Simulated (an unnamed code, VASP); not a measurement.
# MoS2 in two plane-wave programs, part 2 of 3

Wanted: the spread between two codes on one cell, functional and k mesh. The cell is taken from a series of runs on this material, whose earlier steps may have relaxed, scaled, displaced or heated it; both programs get it as it stands.

VASP 6.6.1 and the unnamed code.

So far: The starting structure; the unnamed code: zone-centre phonons, PBEsol, pair 1.

**3. VASP: zone-centre phonons, PBEsol, pair 1**

Level of this step: PBEsol, no spin polarisation; plane waves and PAW (Mo_sv, S) (VASP).

The same cell, functional, mesh and smearing now go to VASP, with its own data sets.

Lines of VASP's logs that name or quote its potential files are left out.

The input, INCAR:

```
SYSTEM = MoS2
PREC = Accurate
ENCUT = 500
EDIFF = 1E-08
NELM = 120
ISMEAR = 1
SIGMA = 0.2
LREAL = .FALSE.
ALGO = Normal
GGA = PS
NBANDS = 19
LASPH = .TRUE.
LORBIT = 11
LWAVE = .FALSE.
LCHARG = .FALSE.
ISIF = 2
IBRION = 8
GGA_COMPAT = .FALSE.
NELMDL = -8
KPAR = 2
```

The input, POSCAR:

```
MoS2
1.0
    3.2054007808      0.0000000000      0.0000000000
   -1.6027003904      2.7759585055      0.0000000000
    0.0000000000      0.0000000000     29.5040000000
Mo S
1 2
Direct
    0.0000000000      0.0000000000      0.3389370933
    0.3333333333      0.6666666667      0.3915817841
    0.6666666667      0.3333333333      0.2862924025
```

The input, KPOINTS:

```
Automatic mesh
0
Gamma
15 15 1
0 0 0
```

PAW data sets: Mo_sv and S (PBE family, release 64).

Started as:

```console
> mpirun -np 2 vasp_std
```

Numbers of over 12 decimals in the logs are rounded to 6 here.

Output:

```text
[banner, memory and clock lines left out]
running    2 mpi-ranks, on    1 nodes
 distrk:  each k-point on    1 cores,    2 groups
 distr:  one band on    1 cores,    1 groups

 POSCAR found type information on POSCAR MoS
 POSCAR found :  2 types and       3 ions
|                                                                             |
|               ----> ADVICE to this user running VASP <----                  |
|                                                                             |
|     You enforced a specific xc type in the INCAR file but a different       |
|     [... a line on the potential file left out ...]
|     I HOPE YOU KNOW WHAT YOU ARE DOING!                                     |
|                                                                             |

 LDA part: xc-table for (Slater+PW92), standard interpolation
 POSCAR, INCAR and KPOINTS ok, starting setup
 FFT: planning ... GRIDC
 FFT: planning ... GRID_SOFT
 FFT: planning ... GRID
 WAVECAR not read
 entering main loop
       N       E                     dE             d eps       ncg     rms          rms(c)
DAV:   1     0.147033289990E+03    0.14703E+03   -0.12616E+04  1450   0.993E+02
DAV:   2    -0.109753011382E+02   -0.15801E+03   -0.15517E+03  1452   0.216E+02
DAV:   3    -0.239916782741E+02   -0.13016E+02   -0.12831E+02  1364   0.564E+01
DAV:   4    -0.241780508890E+02   -0.18637E+00   -0.18331E+00  1408   0.725E+00
DAV:   5    -0.241816013994E+02   -0.35505E-02   -0.35498E-02  1400   0.991E-01
DAV:   6    -0.241817149675E+02   -0.11357E-03   -0.11357E-03  1413   0.161E-01
DAV:   7    -0.241817204921E+02   -0.55246E-05   -0.55248E-05  1422   0.315E-02
DAV:   8    -0.241817207872E+02   -0.29513E-06   -0.29505E-06  1413   0.678E-03    0.237E+01
DAV:   9    -0.231051882311E+02    0.10765E+01   -0.15250E+01  1073   0.220E+01    0.936E+00
DAV:  10    -0.229726755777E+02    0.13251E+00   -0.10704E+01  1093   0.169E+01    0.668E+00
DAV:  11    -0.225350817325E+02    0.43759E+00   -0.21938E+00  1082   0.817E+00    0.165E+00
DAV:  12    -0.225414263962E+02   -0.63447E-02   -0.98898E-02  1271   0.180E+00    0.995E-01
DAV:  13    -0.225329577649E+02    0.84686E-02   -0.54483E-02  1162   0.132E+00    0.153E-01
DAV:  14    -0.225325861933E+02    0.37157E-03   -0.18931E-03  1165   0.272E-01    0.731E-02
[...]
DAV:  23    -0.225329013264E+02   -0.98483E-05   -0.32084E-07  1191   0.208E-03    0.784E-04
DAV:  24    -0.225329049170E+02   -0.35907E-05   -0.80177E-08  1235   0.103E-03    0.486E-04
DAV:  25    -0.225329085292E+02   -0.36122E-05   -0.94105E-08  1105   0.713E-04    0.199E-04
DAV:  26    -0.225329090917E+02   -0.56241E-06   -0.56879E-09  1101   0.255E-04    0.171E-04
DAV:  27    -0.225329094756E+02   -0.38396E-06   -0.30270E-09   920   0.182E-04    0.112E-04
DAV:  28    -0.225329094871E+02   -0.11505E-07    0.62722E-10   783   0.567E-05    0.831E-05
DAV:  29    -0.225329095167E+02   -0.29579E-07    0.57864E-10   733   0.525E-05    0.398E-05
DAV:  30    -0.225329095248E+02   -0.80722E-08    0.63846E-10   749   0.311E-05
   1 F= -.22532910E+02 E0= -.22532963E+02  d E =0.159907E-03
 Linear response reoptimize wavefunctions to high precision
DAV:   1    -0.225329095270E+02   -0.22033E-08    0.70791E-10   772   0.198E-05
DAV:   2    -0.225329095270E+02   -0.12733E-10    0.72397E-10   672   0.540E-06
 Linear response DOF=           4
 Linear response progress:
  Degree of freedom:   1/  4
       N       E                     dE             d eps       ncg     rms          rms(c)
RMM:   1    -0.776629292230E+00   -0.77663E+00    0.35405E+00  2639   0.205E+01
RMM:   2    -0.572998742185E+00    0.20363E+00   -0.28123E-01  3680   0.365E+00    0.135E-01
RMM:   3    -0.572614937320E+00    0.38380E-03   -0.59402E-03  4816   0.498E-01    0.711E-02
RMM:   4    -0.571671794642E+00    0.94314E-03   -0.59239E-04  5322   0.157E-01    0.252E-02
RMM:   5    -0.571486115086E+00    0.18568E-03   -0.85534E-05  5646   0.501E-02    0.700E-03
RMM:   6    -0.571520337055E+00   -0.34222E-04   -0.15514E-05  5209   0.170E-02    0.327E-03
RMM:   7    -0.571532492653E+00   -0.12156E-04   -0.27974E-06  5227   0.765E-03    0.146E-03
RMM:   8    -0.571550989039E+00   -0.18496E-04   -0.17378E-06  5069   0.388E-03    0.439E-04
RMM:   9    -0.571549956316E+00    0.10327E-05   -0.49990E-07  5436   0.182E-03    0.103E-04
RMM:  10    -0.571551509049E+00   -0.15527E-05   -0.17721E-06  5684   0.929E-04    0.566E-05
RMM:  11    -0.571553024899E+00   -0.15159E-05   -0.22899E-07  5259   0.520E-04    0.114E-05
RMM:  12    -0.571553168187E+00   -0.14329E-06   -0.18673E-07  5957   0.277E-04    0.945E-06
RMM:  13    -0.571553443670E+00   -0.27548E-06   -0.50348E-07  5426   0.172E-04    0.372E-06
RMM:  14    -0.571553534172E+00   -0.90502E-07   -0.16252E-07  5778   0.109E-04    0.250E-06
RMM:  15    -0.571553567787E+00   -0.33615E-07   -0.37010E-08  5784   0.730E-05    0.266E-06
RMM:  16    -0.571553648461E+00   -0.80674E-07   -0.57813E-08  5314   0.560E-05    0.978E-07
RMM:  17    -0.571553674742E+00   -0.26281E-07   -0.27090E-08  5770   0.430E-05    0.554E-07
RMM:  18    -0.571553696935E+00   -0.22194E-07   -0.23021E-08  5314   0.363E-05    0.139E-07
RMM:  19    -0.571553698634E+00   -0.16982E-08   -0.22993E-09  3977   0.319E-05    0.221E-07
 first order change of Fermi-energy   0.12081E-02
 force on displaced ion       1 direction 1 :  -6.987   0.000   0.000
 Linear response progress:
  Degree of freedom:   2/  4
       N       E                     dE             d eps       ncg     rms          rms(c)
RMM:   1    -0.945695624849E+00   -0.94570E+00    0.44287E+00  1110   0.212E+01
RMM:   2    -0.752365773996E+00    0.19333E+00   -0.28891E-01  1584   0.352E+00    0.192E-01
RMM:   3    -0.751226989033E+00    0.11388E-02   -0.82148E-03  1954   0.547E-01    0.120E-01
RMM:   4    -0.750043551218E+00    0.11834E-02   -0.75977E-04  2260   0.181E-01    0.696E-02
RMM:   5    -0.749637551356E+00    0.40600E-03   -0.22813E-04  2438   0.677E-02    0.177E-02
RMM:   6    -0.749668631263E+00   -0.31080E-04   -0.31597E-05  1971   0.279E-02    0.464E-03
RMM:   7    -0.749728461514E+00   -0.59830E-04   -0.56181E-06  2126   0.116E-02    0.306E-03
RMM:   8    -0.749735827163E+00   -0.73656E-05   -0.11233E-06  2176   0.495E-03    0.132E-03
RMM:   9    -0.749745458545E+00   -0.96314E-05   -0.13321E-06  2114   0.269E-03    0.832E-04
RMM:  10    -0.749746420135E+00   -0.96159E-06   -0.18436E-06  2168   0.115E-03    0.297E-04
RMM:  11    -0.749747674559E+00   -0.12544E-05   -0.48217E-07  1995   0.785E-04    0.946E-05
RMM:  12    -0.749747356669E+00    0.31789E-06   -0.49951E-07  2060   0.485E-04    0.952E-05
RMM:  13    -0.749746566434E+00    0.79023E-06   -0.32139E-07  1932   0.452E-04    0.654E-05
RMM:  14    -0.749747049808E+00   -0.48337E-06   -0.19946E-07  2125   0.192E-04    0.334E-05
RMM:  15    -0.749747407265E+00   -0.35746E-06    0.45045E-09  2144   0.166E-04    0.216E-05
RMM:  16    -0.749747504625E+00   -0.97360E-07   -0.93088E-08  2146   0.118E-04    0.179E-05
RMM:  17    -0.749747366655E+00    0.13797E-06    0.83203E-09  1985   0.890E-05    0.462E-06
RMM:  18    -0.749747368615E+00   -0.19596E-08   -0.65899E-09  2026   0.588E-05    0.390E-06
 first order change of Fermi-energy  -0.39022E-02
 force on displaced ion       1 direction 3 :  -0.000   0.000 -22.840
 Linear response progress:
  Degree of freedom:   3/  4
       N       E                     dE             d eps       ncg     rms          rms(c)
RMM:   1    -0.106034732794E+00   -0.10603E+00   -0.12605E-01 10666   0.176E+00
RMM:   2    -0.922680980358E-01    0.13767E-01   -0.12500E-02  7245   0.561E-01    0.121E-01
RMM:   3    -0.926862039121E-01   -0.41811E-03   -0.58894E-04  7095   0.127E-01    0.668E-02
RMM:   4    -0.929830475998E-01   -0.29684E-03   -0.10259E-04  7371   0.540E-02    0.134E-02
RMM:   5    -0.929648464145E-01    0.18201E-04   -0.45172E-06  7748   0.127E-02    0.581E-03
RMM:   6    -0.929459448463E-01    0.18902E-04   -0.76793E-07  7656   0.418E-03    0.222E-03
RMM:   7    -0.929560388325E-01   -0.10094E-04   -0.24932E-07  7196   0.173E-03    0.823E-04
RMM:   8    -0.929569752893E-01   -0.93646E-06   -0.14863E-08  7465   0.710E-04    0.286E-04
RMM:   9    -0.929565035398E-01    0.47175E-06    0.31442E-08  8317   0.218E-04    0.109E-04
RMM:  10    -0.929561012882E-01    0.40225E-06   -0.25432E-08  7664   0.952E-05    0.195E-05
RMM:  11    -0.929561358199E-01   -0.34532E-07    0.25165E-09  8342   0.522E-05    0.505E-06
RMM:  12    -0.929561571364E-01   -0.21317E-07    0.47791E-08  8088   0.355E-05    0.232E-06
RMM:  13    -0.929561608437E-01   -0.37073E-08    0.40673E-08  7684   0.313E-05    0.102E-06
 first order change of Fermi-energy   0.17782E-03
 force on displaced ion       2 direction 1 :  -5.741   0.022  -0.002
 Linear response progress:
  Degree of freedom:   4/  4
       N       E                     dE             d eps       ncg     rms          rms(c)
RMM:   1    -0.172560287233E+00   -0.17256E+00   -0.12274E-01  2553   0.186E+00
RMM:   2    -0.155381981750E+00    0.17178E-01   -0.15013E-02  1707   0.618E-01    0.340E-01
RMM:   3    -0.155591972835E+00   -0.20999E-03   -0.98072E-04  1642   0.175E-01    0.240E-01
RMM:   4    -0.155932981710E+00   -0.34101E-03   -0.61056E-04  1595   0.143E-01    0.787E-02
RMM:   5    -0.155771067391E+00    0.16191E-03   -0.29097E-04  1583   0.100E-01    0.315E-02
RMM:   6    -0.155777491040E+00   -0.64236E-05   -0.14940E-05  1689   0.235E-02    0.802E-03
RMM:   7    -0.155772851685E+00    0.46394E-05   -0.12510E-06  1833   0.643E-03    0.357E-03
RMM:   8    -0.155772218431E+00    0.63325E-06   -0.12318E-07  1802   0.138E-03    0.163E-03
RMM:   9    -0.155774008037E+00   -0.17896E-05   -0.35694E-08  1785   0.645E-04    0.698E-04
RMM:  10    -0.155774692526E+00   -0.68449E-06   -0.83563E-08  1789   0.328E-04    0.132E-04
RMM:  11    -0.155774105043E+00    0.58748E-06    0.81413E-08  1735   0.169E-04    0.267E-05
RMM:  12    -0.155774137647E+00   -0.32604E-07   -0.63700E-08  1863   0.851E-05    0.182E-05
RMM:  13    -0.155774122574E+00    0.15074E-07    0.21249E-07  1826   0.102E-04    0.216E-05
RMM:  14    -0.155774078663E+00    0.43911E-07    0.67255E-08  1831   0.599E-05    0.105E-05
RMM:  15    -0.155774055588E+00    0.23075E-07   -0.75854E-08  1939   0.704E-05    0.494E-06
RMM:  16    -0.155774047739E+00    0.78492E-08   -0.14569E-08  1843   0.502E-05    0.320E-06
 first order change of Fermi-energy  -0.33459E+00
 force on displaced ion       2 direction 3 :  -0.000   0.000 -13.167
 Linear response finished
```

OUTCAR, selected parts (step 3):

```text
ion  position               nearest neighbor table
   1  0.000  0.000  0.339-   3 2.42   2 2.42   3 2.42   2 2.42   3 2.42   2 2.42
   2  0.333  0.667  0.392-   1 2.42   1 2.42   1 2.42
   3  0.667  0.333  0.286-   1 2.42   1 2.42   1 2.42

  LATTYP: Found a hexagonal cell.
 ALAT       =     3.2054007808
 C/A-ratio  =     9.2044652191

 Subroutine GETGRP returns: Found 12 space group operations
 (whereof  6 operations were pure point group operations)

The static configuration has the point symmetry C_3v.
 The point group associated with its full space group is D_3d.

 Found     27 irreducible k-points:

   k-points           NKPTS =     27   k-points in BZ     NKDIM =     27   number of bands    NBANDS=     19

   dimension x,y,z NGX =    24 NGY =   24 NGZ =  216
   dimension x,y,z NGXF=    48 NGYF=   48 NGZF=  432

   ENCUT  =  500.0 eV  36.75 Ry    6.06 a.u.   5.84  5.84 53.79*2*pi/ulx,y,z

   NELECT =      26.0000    total number of electrons

 k-points in reciprocal lattice and weights: Automatic mesh
   0.00000000  0.00000000  0.00000000       0.004
   0.06666667  0.00000000  0.00000000       0.027
   0.13333333  0.00000000  0.00000000       0.027
   0.20000000  0.00000000  0.00000000       0.027
   0.26666667  0.00000000  0.00000000       0.027
   0.33333333  0.00000000  0.00000000       0.027
   0.40000000  0.00000000  0.00000000       0.027
   0.46666667 -0.00000000  0.00000000       0.027
   0.06666667  0.06666667  0.00000000       0.027
[...]
0.33333333  0.26666667  0.00000000       0.053
   0.33333333  0.33333333  0.00000000       0.009

 average (electrostatic) potential at core
       1 -84.8140       2 -94.6047       3 -94.6047

  Total       -1.2560653     -1.2560653     -0.0075694      0.0000000      0.0000000     -0.0000000
  in kB       -7.6656078     -7.6656078     -0.0461952      0.0000000      0.0000000     -0.0000000
  external PRESSURE =      -5.1258036 kB  Pullay stress =       0.0000000 kB

  energy-cutoff  :      500.00
  volume of cell :      262.53
      direct lattice vectors                 reciprocal lattice vectors
     3.205400781  0.000000000  0.000000000     0.311973469  0.180117966  0.000000000
    -1.602700390  2.775958505  0.000000000     0.000000000  0.360235932  0.000000000
     0.000000000  0.000000000 29.504000000     0.000000000  0.000000000  0.033893709

 POSITION                                       TOTAL-FORCE (eV/Angst)
 -----------------------------------------------------------------------------------
      0.00000      0.00000     10.00000        -0.000000      0.000000     -0.000000
     -0.00000      1.85064     11.55323        -0.000000     -0.000000      0.005165
      1.60270      0.92532      8.44677         0.000000     -0.000000     -0.005165
 -----------------------------------------------------------------------------------
    total drift:                                0.000000      0.000000     -0.000014

 Eigenvectors and eigenvalues of the dynamical matrix
 ----------------------------------------------------

   1 f  =   12.041878 THz    75.661354 2PiTHz  401.673830 cm-1    49.801185 meV
             X         Y         Z           dx          dy          dz
      0.000000  0.000000 10.000000     0.000000    0.000000   -0.633438
     -0.000000  1.850639 11.553229     0.000000    0.000000    0.547155
      1.602700  0.925320  8.446771    -0.000000   -0.000000    0.547155

   2 f  =   10.671682 THz    67.052157 2PiTHz  355.969000 cm-1    44.134511 meV
             X         Y         Z           dx          dy          dz
      0.000000  0.000000 10.000000     0.000000    0.000000    0.000000
     -0.000000  1.850639 11.553229     0.000000    0.000000    0.707107
      1.602700  0.925320  8.446771    -0.000000   -0.000000   -0.707107

   3 f  =    7.777328 THz    48.866391 2PiTHz  259.423726 cm-1    32.164428 meV
             X         Y         Z           dx          dy          dz
      0.000000  0.000000 10.000000     0.000000    0.000000    0.000000
     -0.000000  1.850639 11.553229    -0.000025   -0.707107    0.000000
      1.602700  0.925320  8.446771     0.000025    0.707107    0.000000

   4 f  =    7.777328 THz    48.866391 2PiTHz  259.423726 cm-1    32.164428 meV
             X         Y         Z           dx          dy          dz
      0.000000  0.000000 10.000000     0.000000    0.000000   -0.000000
     -0.000000  1.850639 11.553229    -0.707107    0.000025   -0.000000
      1.602700  0.925320  8.446771     0.707107   -0.000025   -0.000000

   5 f  =    6.694714 THz    42.064127 2PiTHz  223.311610 cm-1    27.687099 meV
             X         Y         Z           dx          dy          dz
      0.000000  0.000000 10.000000    -0.000008   -0.630168    0.000000
     -0.000000  1.850639 11.553229     0.000007    0.549040    0.000000
      1.602700  0.925320  8.446771     0.000007    0.549040    0.000000

   6 f  =    6.694714 THz    42.064127 2PiTHz  223.311610 cm-1    27.687099 meV
             X         Y         Z           dx          dy          dz
      0.000000  0.000000 10.000000    -0.630168    0.000008   -0.000000
     -0.000000  1.850639 11.553229     0.549040   -0.000007   -0.000000
      1.602700  0.925320  8.446771     0.549040   -0.000007   -0.000000

   7 f/i=    0.007359 THz     0.046236 2PiTHz    0.245460 cm-1     0.030433 meV
             X         Y         Z           dx          dy          dz
      0.000000  0.000000 10.000000     0.000000   -0.000000   -0.773793
     -0.000000  1.850639 11.553229     0.000000   -0.000000   -0.447908
      1.602700  0.925320  8.446771     0.000000   -0.000000   -0.447908

   8 f/i=    0.024156 THz     0.151774 2PiTHz    0.805745 cm-1     0.099900 meV
             X         Y         Z           dx          dy          dz
      0.000000  0.000000 10.000000    -0.322054    0.706520   -0.000000
     -0.000000  1.850639 11.553229    -0.184821    0.405459   -0.000000
      1.602700  0.925320  8.446771    -0.184821    0.405459   -0.000000

   9 f/i=    0.024156 THz     0.151774 2PiTHz    0.805745 cm-1     0.099900 meV
             X         Y         Z           dx          dy          dz
      0.000000  0.000000 10.000000    -0.706520   -0.322054    0.000000
     -0.000000  1.850639 11.553229    -0.405459   -0.184821    0.000000
      1.602700  0.925320  8.446771    -0.405459   -0.184821    0.000000

 ELASTIC MODULI CONTR FROM IONIC RELAXATION (kBar)
 Direction    XX          YY          ZZ          XY          YZ          ZX
 --------------------------------------------------------------------------------
 XX        -177.5962   -103.3135   -248.8476      0.0000     96.4150     -0.0000
 YY        -103.3135   -177.5962   -248.8476     -0.0000    -96.4150      0.0000
 ZZ        -248.8476   -248.8476   -440.8898     -0.0000     -0.0000      0.0000
 XY           0.0000     -0.0000     -0.0000    -37.1414     -0.0000     85.1691
 YZ          96.4150    -96.4150     -0.0000     -0.0000   -250.2833      0.0000
 ZX          -0.0000      0.0000      0.0000     85.1691      0.0000   -195.3020
 --------------------------------------------------------------------------------
```

This run has no spin polarisation, so a moment on Mo, if there is one, isn't seen.

**4. Differences**

Known differences besides the potentials themselves: the unnamed code cuts the interaction across the vacuum, VASP repeats the sheet without a dipole correction; the cutoff is 420 eV in the unnamed code and 500 eV in VASP; the unnamed code makes its cores anew for this functional, VASP keeps those of its PBE data sets. Total energies have different zeros and are not compared.

The two programs side by side:

```csv
quantity,unnamed code,VASP,difference
optical mode 1 to 2 (cm⁻¹),217.5,223.3,-2.60 %
optical mode 3 to 4 (cm⁻¹),259.6,259.4,+0.08 %
optical mode 5 (cm⁻¹),356.0,356.0,+0.01 %
optical mode 6 (cm⁻¹),401.5,401.7,-0.03 %
```

Modes are paired by rising frequency, not by their patterns, so a pair may set unlike modes beside each other; they are those without the splitting of longitudinal modes. Where the cell holds vacuum, a pressure given here is an average over it and none of the material.

(Part 2 of 3 ends here.)

[Lines on the potential files, build, host, timing and source positions are cut from VASP's logs without a mark.]

[Logs are printed without paths, hosts, clocks, repeated set-up lines and the standing remarks that a program may print on its own settings, such as how far it seeks lower states.]

[Hosts, paths, dates, database ids (printed as entryN), source tags and the programs' standing remarks are cut or masked in the printed files.]

[VASP runs that did not converge can be left out without a line of their own.]
